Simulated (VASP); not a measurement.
# WSeS (m.A) in VASP: single point with PBEsol+D3(BJ)

Aim: the single point of WSeS (m.A) with PBEsol+D3(BJ).

All numbers are computed with VASP 6.6.1; they aren't measurements. Logs are shortened: lines on timing, memory, paths and dates and some standing lists are left out, and cuts for length are marked.

### 1 The cell of the first run

The cell holds a sheet with vacuum, 3 atoms: a = 3.181 Å, b = 3.181 Å, c = 30.200 Å, α = 90.00°, β = 90.00°, γ = 120.00°.

### 2 Single point, PBEsol+D3(BJ)

Input file INCAR:

```
PREC = Accurate ; ENCUT = 400
EDIFF = 1E-6 ; ISMEAR = 0
SIGMA = 0.03 ; LREAL = F
LASPH = T ; NELM = 120
ALGO = Normal ; ISIF = 2
LWAVE = F ; LCHARG = F
LDIPOL = T ; IDIPOL = 3
DIPOL = 0.5 0.5 0.284 ; GGA = PS
IVDW = 12 ; NBANDS = 20
GGA_COMPAT = F ; NELMDL = -8
```

Input file KPOINTS:

```
regular mesh
0
Gamma
  12 12 1
```

Input file POSCAR:

```
WSeS
1.0
    3.1813365434      0.0000000000      0.0000000000
   -1.5906682717      2.7551182646      0.0000000000
    0.0000000000      0.0000000000     30.1999999990
S W Se
1 1 1
Direct
    0.6666666667      0.3333333333      0.2310899083
    0.3333333333      0.6666666667      0.2820894447
    0.6666666667      0.3333333333      0.3388074020
```

Potentials or basis: VASP PAW PBE potentials, release 64 (S, W_sv, Se).

Started as:

```sh
cat potpaw_PBE.64/S/POTCAR potpaw_PBE.64/W_sv/POTCAR potpaw_PBE.64/Se/POTCAR > POTCAR
mpirun -np 1 vasp_std > vasp.out
```

OUTCAR:

```text
PREC = Accurate
   ENCUT = 400
   EDIFF = 1E-6
   ISMEAR = 0
   LREAL = F
   LASPH = T
   NELM = 120
   ISIF = 2
   GGA = PS
   IVDW = 12
   NELMDL = -8
 IVDW          = 12

 ion  position               nearest neighbor table
   1  0.667  0.333  0.231-   2 2.40   2 2.40   2 2.40
   2  0.333  0.667  0.282-   1 2.40   1 2.40   1 2.40   3 2.51   3 2.51   3 2.51
   3  0.667  0.333  0.339-   2 2.51   2 2.51   2 2.51

  LATTYP: Found a hexagonal cell.
 ALAT       =     3.1813365434
 C/A-ratio  =     9.4928655259

  Lattice vectors:

 A1 = (   3.1813365434,   0.0000000000,   0.0000000000)
 A2 = (  -1.5906682717,   2.7551182646,   0.0000000000)
 A3 = (   0.0000000000,   0.0000000000,  30.1999999990)

Analysis of symmetry for initial positions (statically):
=====================================================================
 Subroutine PRICEL returns:
 Original cell was already a primitive cell.

 Routine SETGRP: Setting up the symmetry group for a
 hexagonal supercell.

 Subroutine GETGRP returns: Found  6 space group operations
 (whereof  6 operations were pure point group operations)
 out of a pool of 24 trial point group operations.

The static configuration has the point symmetry C_3v.

Analysis of symmetry for dynamics (positions and initial velocities):
=====================================================================
 Subroutine PRICEL returns:
 Original cell was already a primitive cell.

 Routine SETGRP: Setting up the symmetry group for a
 hexagonal supercell.

 Subroutine GETGRP returns: Found  6 space group operations
 (whereof  6 operations were pure point group operations)
 out of a pool of 24 trial point group operations.

The dynamic configuration has the point symmetry C_3v.

 Subroutine INISYM returns: Found  6 space group operations
 (whereof  6 operations are pure point group operations),
 and found     1 'primitive' translations

----------------------------------------------------------------------------------------

                                     Primitive cell

  volume of cell :     264.7017

  direct lattice vectors                    reciprocal lattice vectors
     3.181336543  0.000000000  0.000000000     0.314333296  0.181480413  0.000000000
    -1.590668272  2.755118265  0.000000000     0.000000000  0.362960826  0.000000000
     0.000000000  0.000000000 30.199999999     0.000000000  0.000000000  0.033112583

  length of vectors
     3.181336543  3.181336543 30.199999999     0.362960826  0.362960826  0.033112583

  position of ions in fractional coordinates (direct lattice)
     0.666666667  0.333333333  0.231089908
     0.333333333  0.666666667  0.282089445
     0.666666667  0.333333333  0.338807402

  ion indices of the primitive-cell ions
   primitive index   ion index
                 1           1
                 2           2
                 3           3

----------------------------------------------------------------------------------------

 KPOINTS: regular mesh

Automatic generation of k-mesh.
 Grid dimensions read from file:
 generate k-points for:   12   12    1

 Generating k-lattice:

  Cartesian coordinates                     Fractional coordinates (reciprocal lattice)
     0.026194441  0.015123368  0.000000000     0.083333333  0.000000000  0.000000000
     0.000000000  0.030246735  0.000000000     0.000000000  0.083333333  0.000000000
     0.000000000  0.000000000  0.033112583     0.000000000  0.000000000  1.000000000

  Length of vectors
     0.030246735  0.030246735  0.033112583

  Shift w.r.t. Gamma in fractional coordinates (k-lattice)
     0.000000000  0.000000000  0.000000000

 Subroutine IBZKPT returns following result:
 ===========================================

 Found     19 irreducible k-points:

 Following reciprocal coordinates:
            Coordinates               Weight
  0.000000  0.000000  0.000000      1.000000
  0.083333  0.000000  0.000000      6.000000
  0.166667 -0.000000  0.000000      6.000000
  0.250000  0.000000  0.000000      6.000000
  0.333333  0.000000  0.000000      6.000000
  0.416667 -0.000000  0.000000      6.000000
[... 11 lines left out ...]
  0.333333  0.250000  0.000000     12.000000
  0.333333  0.333333  0.000000      2.000000
   k-points           NKPTS =     19   k-points in BZ     NKDIM =     19   number of bands    NBANDS=     20
   number of dos      NEDOS =    301   number of ions     NIONS =      3
   total plane-waves  NPLWV = 115200
   dimension x,y,z NGX =    24 NGY =   24 NGZ =  200
   dimension x,y,z NGXF=    48 NGYF=   48 NGZF=  400
   ions per type =               1   1   1
   NGX,Y,Z   is equivalent  to a cutoff of  12.54, 12.54, 11.01 a.u.
   NGXF,Y,Z  is equivalent  to a cutoff of  25.08, 25.08, 22.02 a.u.
 SYSTEM =  unknown system
   PREC   = accura    normal or accurate (medium, high low for compatibility)
   ISTART =      0    job   : 0-new  1-cont  2-samecut
   ICHARG =      2    charge: 1-file 2-atom 10-const
   ISPIN  =      1    spin polarized calculation?
   LNONCOLLINEAR =      F non collinear calculations
   LSORBIT =      F    spin-orbit coupling
   LASPH  =      T    aspherical Exc in radial PAW
   ENCUT  =  400.0 eV  29.40 Ry    5.42 a.u.   5.19  5.19 49.25*2*pi/ulx,y,z
   NELM   =    120;   NELMIN=  2; NELMDL= -8     # of ELM steps
   EDIFF  = 0.1E-05   stopping-criterion for ELM
   LREAL  =      F    real-space projection
   EDIFFG = 0.1E-04   stopping-criterion for IOM
   NSW    =      0    number of steps for IOM
   IBRION =     -1    ionic relax: 0-MD 1-quasi-New 2-CG
   NFREE  =      0    steps in history (QN), initial steepest desc. (CG)
   ISIF   =      2    stress and relaxation
   ISYM   =      2    0-nonsym 1-usesym 2-fastsym
   POTIM  = 0.5000    time-step for ionic-motion
   TEBEG  =    0.0;   TEEND  =   0.0 temperature during run
   PSTRESS=    0.0 pullay stress
   NELECT =      26.0000    total number of electrons
   NUPDOWN=      -1.0000    fix difference up-down
   EMIN   =  10.00;   EMAX   =-10.00  energy-range for DOS
   EFERMI =   0.00;   METHOD = LEGACY
   ISMEAR =     0;   SIGMA  =   0.03  broadening in eV -4-tet -1-fermi 0-gaus
   EFERMI_NEDOS =   21; number of points for ismear=-14 and -15
   IALGO  =     38    algorithm
   IMIX   =      4    mixing-type and parameters
     AMIX     =   0.40;   BMIX     =  1.00
     AMIX_MAG =   1.60;   BMIX_MAG =  1.00
  volume/ion in A,a.u.               =      88.23       595.43
  Fermi-wavevector in a.u.,A,eV,Ry     =   0.755348  1.427401  7.762810  0.570550
  Thomas-Fermi vector in A             =   1.853222
   LORBIT       =      0    0 simple, 1 ext, 2 COOP (PROOUT), +10 PAW based schemes
   GGA     = PS    functional components
   LHFCALC =     F    Hartree Fock is set to
   AEXX    =    0.0000 exact exchange contribution
   IVDW    =    12    specifies the selected vdW correction
   LEPSILON=     F    determine dielectric tensor
   LRPA    =     F    only Hartree local field effects (RPA)
 non-spin polarized calculation
 Gauss-broadening in eV      SIGMA  =   0.03
  energy-cutoff  :      400.00
  volume of cell :      264.70
 maximum number of plane-waves:      4847
 NGX is ok and might be reduce to    24
   NGX = 11   NGY = 11   NGZ = 99

 number of electron      25.9999998 magnetization

 dipolmoment           0.000000      0.000000     -0.033140 electrons x Angstroem

 Free energy of the ion-electron system (eV)
  ---------------------------------------------------
  ext. energy  EPLUGINS =         0.00000000
  ---------------------------------------------------
  free energy    TOTEN  =       -24.20524869 eV

  energy without entropy =      -24.20524869  energy(sigma->0) =      -24.20524869

 E-fermi :  -2.6004     XC(G=0):  -2.6780

 val. band max:       -2.9151845067   @ k =   0.3333   0.3333   0.0000
 cond. band min:      -1.1199498038   @ k =   0.1667   0.1667   0.0000
 fundamental gap:      1.7952347028
 Fermi energy:        -2.6003621366

 k-point     1 :       0.0000    0.0000    0.0000
  band No.  band energies     occupation
      1     -76.7747      2.00000
      2     -41.0698      2.00000
      3     -40.8661      2.00000
      4     -40.8661      2.00000
      5     -17.9281      2.00000
      6     -16.3499      2.00000
[... 12 lines left out ...]
     19       2.3043      0.00000
     20       2.4593      0.00000

 k-point     2 :       0.0833    0.0000    0.0000
  band No.  band energies     occupation
      1     -76.7736      2.00000
      2     -41.0655      2.00000
      3     -40.8892      2.00000
      4     -40.8715      2.00000
      5     -17.8103      2.00000
      6     -16.2960      2.00000
[... 12 lines left out ...]
     19       2.4970      0.00000
     20       2.6364      0.00000

 k-point     3 :       0.1667   -0.0000    0.0000
  band No.  band energies     occupation
      1     -76.7705      2.00000
      2     -41.0538      2.00000
      3     -40.9519      2.00000
      4     -40.8861      2.00000
      5     -17.4723      2.00000
      6     -16.1422      2.00000
[... 12 lines left out ...]
     19       2.9249      0.00000
     20       3.0602      0.00000

 k-point     4 :       0.2500    0.0000    0.0000
  band No.  band energies     occupation
      1     -76.7662      2.00000
      2     -41.0382      2.00000
      3     -41.0361      2.00000
      4     -40.9060      2.00000
      5     -16.9629      2.00000
      6     -15.9147      2.00000
[... 314 lines left out ...]
 k-point    18 :       0.3333    0.2500    0.0000
  band No.  band energies     occupation
      1     -76.7561      2.00000
      2     -41.1441      2.00000
      3     -41.0433      2.00000
      4     -40.9995      2.00000
      5     -15.4150      2.00000
      6     -15.2142      2.00000
[... 12 lines left out ...]
     19       4.6741      0.00000
     20       5.9830      0.00000

 k-point    19 :       0.3333    0.3333    0.0000
  band No.  band energies     occupation
      1     -76.7555      2.00000
      2     -41.1173      2.00000
      3     -41.0842      2.00000
      4     -40.9974      2.00000
      5     -15.3172      2.00000
      6     -15.1549      2.00000
[... 12 lines left out ...]
     19       4.0638      0.00000
     20       6.2640      0.00000

------------------------ aborting loop because EDIFF is reached ----------------------------------------

 vacuum level on the upper side and lower side of the slab       (xc-potential included)        -0.342         0.329

 Edisp (eV)   -0.81704

 E8    (eV) :    -0.5611

  FORCE on cell =-STRESS in cart. coord.  units (eV):
  Direction    XX          YY          ZZ          XY          YZ          ZX
  --------------------------------------------------------------------------------------
  -------------------------------------------------------------------------------------
  Total       0.08525     0.08525     0.12168    -0.00000    -0.00000     0.00000
  in kB       0.51601     0.51601     0.73650    -0.00000    -0.00000     0.00000
  external pressure =        0.59 kB  Pullay stress =        0.00 kB

 VOLUME and BASIS-vectors are now :
 -----------------------------------------------------------------------------
  energy-cutoff  :      400.00
  volume of cell :      264.70
      direct lattice vectors                 reciprocal lattice vectors
     3.181336543  0.000000000  0.000000000     0.314333296  0.181480413  0.000000000
    -1.590668272  2.755118265  0.000000000     0.000000000  0.362960826  0.000000000
     0.000000000  0.000000000 30.199999999     0.000000000  0.000000000  0.033112583

 POSITION                                       TOTAL-FORCE (eV/Angst)
 -----------------------------------------------------------------------------------
      1.59067      0.91837      6.97892         0.000000     -0.000000     -0.024047
     -0.00000      1.83675      8.51910        -0.000000      0.000000     -0.041441
      1.59067      0.91837     10.23198         0.000000      0.000000      0.065488
 -----------------------------------------------------------------------------------
    total drift:                                0.000000     -0.000000     -0.000555

  FREE ENERGIE OF THE ION-ELECTRON SYSTEM (eV)
  ---------------------------------------------------
  free  energy   TOTEN  =       -25.0222883417 eV

  energy  without entropy=      -25.0222883417  energy(sigma->0) =      -25.02228834

 vacuum level on the upper side and lower side of the slab         2.156         2.840
```

Run time: 2.3 min. Hardware: 1 thread of AMD EPYC 9R45 (Zen 5), shared host; peak memory 0.33 GiB.

What came out:

```yaml
Free_energy: -25.0223 eV
Largest_force: 0.065 eV/Å
Band_gap_on_the_k_mesh: 1.80 eV, indirect (least direct gap 1.94 eV)
Dispersion_energy_per_atom: -0.272 eV
```

Forces in eV/Å, atoms in the order of the input:
```
S    0.000  0.000 -0.024
W    0.000  0.000 -0.041
Se   0.000  0.000  0.065
```

Caveat: the PAW data sets were made with another functional, which shifts forces and pressure a little; spin-orbit coupling is left out, which moves the levels of the heavy elements.
